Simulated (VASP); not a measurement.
# Sr2FePO6 (I4mm) in VASP: single point with r2SCAN

Aim: the single point of Sr2FePO6 with r2SCAN.

Program: VASP 6.6.1. These are calculated values, not measurements. Logs are shortened: lines on timing, memory, paths and dates and some standing lists are left out, and cuts for length are marked.

**1. The crystal as given**

It takes space group I4mm (No. 107, tetragonal). The conventional cell has a = 5.338 Å, b = 5.338 Å, c = 7.765 Å, α = 90.00°, β = 90.00°, γ = 90.00°. Sr (site symmetry 2mm) is surrounded by 12 O at 2.63 to 2.79 Å. P (site symmetry 4mm) has 6 O at 1.79 to 1.83 Å as nearest neighbours. Fe (site symmetry 4mm) is surrounded by 6 O at 1.97 to 2.10 Å. Around O (site symmetry 4mm) lie 1 P at 1.82 Å. O (site symmetry 4mm) has 1 P at 1.79 Å and 1 Fe at 2.05 Å as nearest neighbours. O (site symmetry m) is surrounded by 1 P at 1.83 Å and 1 Fe at 1.97 Å.

The cell was built by a generator and needn't be a form met in nature.

**2. Single point, r2SCAN**

POSCAR

```
Sr2FePO6
1.0
    0.0000000000      5.3378630100      0.0000000000
    5.3378630100      0.0000000000      0.0000000000
    2.6689315000      2.6689315000     -3.8826536700
Sr P Fe O
2 1 1 6
Direct
    0.2580000000      0.7580000000      0.4840000000
    0.7580000000      0.2580000000      0.4840000000
    0.0010000000      0.0010000000      0.9980000000
    0.4960000000      0.4960000000      0.0080000000
    0.7670000000      0.7670000000      0.4660000000
    0.2320000000      0.2320000000      0.5360000000
    0.2630000000      0.2630000000      0.9560000000
    0.2630000000      0.7810000000      0.9560000000
    0.7810000000      0.7810000000      0.9560000000
    0.7810000000      0.2630000000      0.9560000000
```

INCAR.step1

```
PREC = Accurate
ENCUT = 520
ISMEAR = -5
SIGMA = 0.0153
LREAL = F
LASPH = T
NELM = 100
LMAXMIX = 4
GGA = PE
ALGO = Normal
EDIFF = 1E-4
LWAVE = T
LCHARG = F
```

INCAR.step2

```
PREC = Accurate
ENCUT = 520
EDIFF = 1E-6
ISMEAR = -1
SIGMA = 0.0153
LREAL = F
LASPH = T
NELM = 100
ALGO = Normal
ISIF = 2
LWAVE = F
LCHARG = F
LMAXMIX = 4
METAGGA = R2SCAN
LMIXTAU = T
LORBIT = 11
ISTART = 1
```

KPOINTS

```
Automatic mesh
0
Gamma
  5 5 5
```

Potentials or basis: VASP PAW PBE potentials, release 64 (Sr_sv, P, Fe, O).

On the command line:

```console
cat potpaw_PBE.64/Sr_sv/POTCAR potpaw_PBE.64/P/POTCAR potpaw_PBE.64/Fe/POTCAR potpaw_PBE.64/O/POTCAR > POTCAR
cp INCAR.step1 INCAR
mpirun -np 1 vasp_std > vasp.out
cp INCAR.step2 INCAR
mpirun -np 1 vasp_std > vasp.out
```

OUTCAR:

```text
PREC = Accurate
   ENCUT = 520
   EDIFF = 1E-6
   ISMEAR = -1
   LREAL = F
   LASPH = T
   NELM = 100
   ISIF = 2
   METAGGA = R2SCAN
   LORBIT = 11
   ISTART = 1

 ion  position               nearest neighbor table
   1  0.258  0.758  0.484-   8 2.63   9 2.63   7 2.63  10 2.63   5 2.67   5 2.67   6 2.68   6 2.68
                             8 2.79   7 2.79   9 2.79  10 2.79   4 3.25   4 3.25   3 3.27   3 3.27
   2  0.758  0.258  0.484-  10 2.63   9 2.63   7 2.63   8 2.63   5 2.67   5 2.67   6 2.68   6 2.68
                            10 2.79   7 2.79   9 2.79   8 2.79   4 3.25   4 3.25   3 3.27   3 3.27
   3  0.001  0.001  0.998-   6 1.79   5 1.82   9 1.83   8 1.83  10 1.83   7 1.83   1 3.27   2 3.27
                             2 3.27   1 3.27   1 3.33   2 3.33   2 3.33   1 3.33
   4  0.496  0.496  0.008-   7 1.97   8 1.97  10 1.97   9 1.97   6 2.05   5 2.10   2 3.25   1 3.25
                             1 3.25   2 3.25   2 3.36   1 3.36   1 3.36   2 3.36
   5  0.767  0.767  0.466-   3 1.82   4 2.10   2 2.67   1 2.67   2 2.67   1 2.67
   6  0.232  0.232  0.536-   3 1.79   4 2.05   1 2.68   2 2.68   2 2.68   1 2.68
   7  0.263  0.263  0.956-   3 1.83   4 1.97   1 2.63   2 2.63   1 2.79   2 2.79
   8  0.263  0.781  0.956-   3 1.83   4 1.97   1 2.63   2 2.63   1 2.79   2 2.79
   9  0.781  0.781  0.956-   3 1.83   4 1.97   1 2.63   2 2.63   2 2.79   1 2.79
  10  0.781  0.263  0.956-   3 1.83   4 1.97   2 2.63   1 2.63   2 2.79   1 2.79

  LATTYP: Found a body centered tetragonal cell.
 ALAT       =     5.3378630100
 C/A-ratio  =     1.4547595780

  Lattice vectors:

 A1 = (  -2.6689315000,   2.6689315100,   3.8826536700)
 A2 = (   2.6689315100,  -2.6689315000,   3.8826536700)
 A3 = (   2.6689315000,   2.6689315000,  -3.8826536700)

Analysis of symmetry for initial positions (statically):
=====================================================================
 Subroutine PRICEL returns:
 Original cell was already a primitive cell.

 Routine SETGRP: Setting up the symmetry group for a
 body centered tetragonal supercell.

 Subroutine GETGRP returns: Found  8 space group operations
 (whereof  8 operations were pure point group operations)
 out of a pool of 16 trial point group operations.

The static configuration has the point symmetry C_4v.

Analysis of symmetry for dynamics (positions and initial velocities):
=====================================================================
 Subroutine PRICEL returns:
 Original cell was already a primitive cell.

 Routine SETGRP: Setting up the symmetry group for a
 body centered tetragonal supercell.

 Subroutine GETGRP returns: Found  8 space group operations
 (whereof  8 operations were pure point group operations)
 out of a pool of 16 trial point group operations.

The dynamic configuration has the point symmetry C_4v.

 Subroutine INISYM returns: Found  8 space group operations
 (whereof  8 operations are pure point group operations),
 and found     1 'primitive' translations

----------------------------------------------------------------------------------------

                                     Primitive cell

  volume of cell :     110.6276

  direct lattice vectors                    reciprocal lattice vectors
     0.000000000  5.337863010  0.000000000     0.000000000  0.187340889  0.128777903
     5.337863010  0.000000000  0.000000000     0.187340889  0.000000000  0.128777903
     2.668931500  2.668931500 -3.882653670     0.000000000  0.000000000 -0.257555807

  length of vectors
     5.337863010  5.337863010  5.414922920     0.227333141  0.227333141  0.257555807

  position of ions in fractional coordinates (direct lattice)
     0.258000000  0.758000000  0.484000000
     0.758000000  0.258000000  0.484000000
     0.001000000  0.001000000  0.998000000
     0.496000000  0.496000000  0.008000000
     0.767000000  0.767000000  0.466000000
     0.232000000  0.232000000  0.536000000
     0.263000000  0.263000000  0.956000000
     0.263000000  0.781000000  0.956000000
     0.781000000  0.781000000  0.956000000
     0.781000000  0.263000000  0.956000000

  ion indices of the primitive-cell ions
   primitive index   ion index
                 1           1
                 2           2
                 3           3
                 4           4
                 5           5
                 6           6
                 7           7
                 8           8
[... 26 lines left out ...]

 Found     18 irreducible k-points:

 Following reciprocal coordinates:
            Coordinates               Weight
  0.000000  0.000000  0.000000      1.000000
  0.200000  0.000000  0.000000      8.000000
  0.400000  0.000000 -0.000000      8.000000
  0.200000  0.200000  0.000000      8.000000
  0.400000  0.200000  0.000000     16.000000
 -0.400000  0.200000  0.000000     16.000000
[... 10 lines left out ...]
  0.000000  0.000000  0.400000      2.000000
 -0.200000  0.000000  0.400000      4.000000
   k-points           NKPTS =     18   k-points in BZ     NKDIM =     18   number of bands    NBANDS=     41
   number of dos      NEDOS =    301   number of ions     NIONS =     10
   total plane-waves  NPLWV =  64000
   dimension x,y,z NGX =    40 NGY =   40 NGZ =   40
   dimension x,y,z NGXF=    80 NGYF=   80 NGZF=   80
   ions per type =               2   1   1   6
   NGX,Y,Z   is equivalent  to a cutoff of  12.46, 12.46, 12.28 a.u.
   NGXF,Y,Z  is equivalent  to a cutoff of  24.92, 24.92, 24.56 a.u.
 SYSTEM =  unknown system
   PREC   = accura    normal or accurate (medium, high low for compatibility)
   ISTART =      1    job   : 0-new  1-cont  2-samecut
   ICHARG =      0    charge: 1-file 2-atom 10-const
   ISPIN  =      1    spin polarized calculation?
   LNONCOLLINEAR =      F non collinear calculations
   LSORBIT =      F    spin-orbit coupling
   LASPH  =      T    aspherical Exc in radial PAW
   ENCUT  =  520.0 eV  38.22 Ry    6.18 a.u.   9.92  9.92 10.07*2*pi/ulx,y,z
   NELM   =    100;   NELMIN=  2; NELMDL=  0     # of ELM steps
   EDIFF  = 0.1E-05   stopping-criterion for ELM
   LREAL  =      F    real-space projection
   EDIFFG = 0.1E-04   stopping-criterion for IOM
   NSW    =      0    number of steps for IOM
   IBRION =     -1    ionic relax: 0-MD 1-quasi-New 2-CG
   NFREE  =      0    steps in history (QN), initial steepest desc. (CG)
   ISIF   =      2    stress and relaxation
   ISYM   =      2    0-nonsym 1-usesym 2-fastsym
   POTIM  = 0.5000    time-step for ionic-motion
   TEBEG  =    0.0;   TEEND  =   0.0 temperature during run
   PSTRESS=    0.0 pullay stress
   NELECT =      69.0000    total number of electrons
   NUPDOWN=      -1.0000    fix difference up-down
   EMIN   =  10.00;   EMAX   =-10.00  energy-range for DOS
   EFERMI =   0.00;   METHOD = LEGACY
   ISMEAR =    -1;   SIGMA  =   0.02  broadening in eV -4-tet -1-fermi 0-gaus
   EFERMI_NEDOS =   21; number of points for ismear=-14 and -15
   IALGO  =     38    algorithm
   IMIX   =      4    mixing-type and parameters
     AMIX     =   0.40;   BMIX     =  1.00
     AMIX_MAG =   1.60;   BMIX_MAG =  1.00
  volume/ion in A,a.u.               =      11.06        74.66
  Fermi-wavevector in a.u.,A,eV,Ry     =   1.398739  2.643233 26.619402  1.956471
  Thomas-Fermi vector in A             =   2.521867
   LORBIT       =     11    0 simple, 1 ext, 2 COOP (PROOUT), +10 PAW based schemes
   METAGGA = R2SCAN    functional components
   LHFCALC =     F    Hartree Fock is set to
   AEXX    =    0.0000 exact exchange contribution
   IVDW    =     0    specifies the selected vdW correction
   LEPSILON=     F    determine dielectric tensor
   LRPA    =     F    only Hartree local field effects (RPA)
 non-spin polarized calculation
  energy-cutoff  :      520.00
  volume of cell :      110.63
 maximum number of plane-waves:      2994
   NGX = 19   NGY = 19   NGZ = 21

 number of electron      68.9999998 magnetization

 Free energy of the ion-electron system (eV)
  ---------------------------------------------------
  ext. energy  EPLUGINS =         0.00000000
  ---------------------------------------------------
  free energy    TOTEN  =      -111.31729861 eV

  energy without entropy =     -111.30789374  energy(sigma->0) =     -111.31259617

 E-fermi :   4.3180     XC(G=0): -12.1255

 val. band max:        4.3144586126   @ k =  -0.4000   0.2000   0.0000
 cond. band min:       4.3345704292   @ k =  -0.2000   0.0000   0.4000
 fundamental gap:      0.0201118167
 Fermi energy:         4.3179813015

 k-point     1 :       0.0000    0.0000    0.0000
  band No.  band energies     occupation
      1     -29.8119      2.00000
      2     -29.7193      2.00000
      3     -17.0719      2.00000
      4     -14.8438      2.00000
      5     -14.8438      2.00000
      6     -14.8144      2.00000
[... 781 lines left out ...]
     40      12.4053      0.00000
     41      12.5547      0.00000

------------------------ aborting loop because EDIFF is reached ----------------------------------------

  FORCE on cell =-STRESS in cart. coord.  units (eV):
  Direction    XX          YY          ZZ          XY          YZ          ZX
  --------------------------------------------------------------------------------------
  -------------------------------------------------------------------------------------
  Total       -8.0955917     -8.0955917    -11.5835357      0.0000000     -0.0000000     -0.0000000
  in kB     -117.2453639   -117.2453639   -167.7599248      0.0000000     -0.0000002     -0.0000002
  external PRESSURE =    -134.0835509 kB  Pullay stress =       0.0000000 kB

 VOLUME and BASIS-vectors are now :
 -----------------------------------------------------------------------------
  energy-cutoff  :      520.00
  volume of cell :      110.63
      direct lattice vectors                 reciprocal lattice vectors
     0.000000000  5.337863010  0.000000000     0.000000000  0.187340889  0.128777903
     5.337863010  0.000000000  0.000000000     0.187340889  0.000000000  0.128777903
     2.668931500  2.668931500 -3.882653670     0.000000000  0.000000000 -0.257555807

 POSITION                                       TOTAL-FORCE (eV/Angst)
 -----------------------------------------------------------------------------------
      5.33786      2.66893     -1.87920        -0.000000     -0.000000     -0.077328
      2.66893      5.33786     -1.87920        -0.000000     -0.000000     -0.077328
      2.66893      2.66893     -3.87489         0.000000      0.000000      1.069560
      2.66893      2.66893     -0.03106         0.000000      0.000000      0.110338
      5.33786      5.33786     -1.80932         0.000000      0.000000      2.758939
      2.66893      2.66893     -2.08110         0.000000      0.000000      0.239575
      3.95536      3.95536     -3.71182        -1.072504     -1.072504     -1.005939
      6.72037      3.95536     -3.71182         1.072504     -1.072504     -1.005939
      6.72037      6.72037     -3.71182         1.072504      1.072504     -1.005939
      3.95536      6.72037     -3.71182        -1.072504      1.072504     -1.005939
 -----------------------------------------------------------------------------------
    total drift:                               -0.000000     -0.000000      0.000964

  FREE ENERGIE OF THE ION-ELECTRON SYSTEM (eV)
  ---------------------------------------------------
  free  energy   TOTEN  =      -111.3172986096 eV

  energy  without entropy=     -111.3078937352  energy(sigma->0) =     -111.31259617

 total charge

# of ion       s       p       d       tot
------------------------------------------
    1        2.001   5.897   0.208   8.107
    2        2.001   5.897   0.208   8.107
    3        0.847   1.118   0.000   1.965
    4        0.323   0.492   6.135   6.949
    5        1.562   3.492   0.000   5.054
    6        1.558   3.517   0.000   5.076
    7        1.563   3.501   0.000   5.063
    8        1.563   3.501   0.000   5.063
    9        1.563   3.501   0.000   5.063
   10        1.563   3.501   0.000   5.063
--------------------------------------------------
tot         14.544  34.416   6.551  55.512
```

Wall time 5.4 min (1 thread of Intel Xeon Platinum 8259CL at 2.50GHz (Skylake/Cascade Lake), shared host); peak memory 0.31 GiB.

Results:

```
Free energy                                           : -111.3173 eV
Pressure                                              : -13.4 GPa
Largest force                                         : 2.759 eV/Å
Band gap on the k mesh                                : none (metal or under the smearing width)
Valence electrons inside the program's atomic spheres : Sr 8.11; P 1.97; Fe 6.95; O 5.05, 5.08, 5.06
```

Forces in eV/Å, atoms in the order of the input:
```
Sr   0.000  0.000 -0.077
Sr   0.000  0.000 -0.077
P    0.000  0.000  1.070
Fe   0.000  0.000  0.110
O    0.000  0.000  2.759
O    0.000  0.000  0.240
O   -1.073 -1.073 -1.006
O    1.073 -1.073 -1.006
O    1.073  1.073 -1.006
O   -1.073  1.073 -1.006
```

Levels at points of the mesh, in eV from the Fermi level:
```
           k point  band 33  band 34  band 35  band 36  band 37  band 38
(0.00, 0.00, 0.00)    -0.61    -0.61    -0.61     1.96     2.43     2.90
```

Caveat: the PAW data sets were made with another functional, which shifts forces and pressure a little; an odd number of electrons without spin polarisation forces a metal; a magnetic or distorted state may lie lower; the run has no spin polarisation; semilocal functionals often make such compounds metallic where correlation or magnetic order opens a gap, which also shifts bond lengths; tetrahedron occupations give inexact forces and stress in metals. With open d or f shells a metallic result of r2SCAN can be an artefact of self-interaction; +U or a hybrid may open a gap.
